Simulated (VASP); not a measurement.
Input:

```xyz
2
Lattice="0.0000 2.2263 2.2263 2.2263 0.0000 2.2263 2.2263 2.2263 0.0000" Properties=species:S:1:pos:R:3 pbc="T T T"
Nb     0.0000     0.0000     0.0000
C      2.2263     2.2263     2.2263
```

Calculation: PBE GGA, VASP's PBE PAW potentials (set 64) (plane waves; VASP 6.6.1). Settings: 400 eV cut-off, 10×10×10 Γ-centred mesh, Gaussian smearing of 0.10 eV, potentials Nb_sv C.

At this cut-off the stress carries a Pulay error, which pulls relaxed volumes low.

Question: Give the stress tensor in GPa (positive for a compressed cell).

Answer: 
```
4.90  0.00  0.00
0.00  4.90  0.00
0.00  0.00  4.90
```
The pressure is its mean diagonal, 4.90 GPa.

The structure comes from a computed database's NbC entry; how it stands against other phases isn't given here. The cell was not relaxed at this level. The electron count is odd and the run is not spin-polarised, which forces a metal.
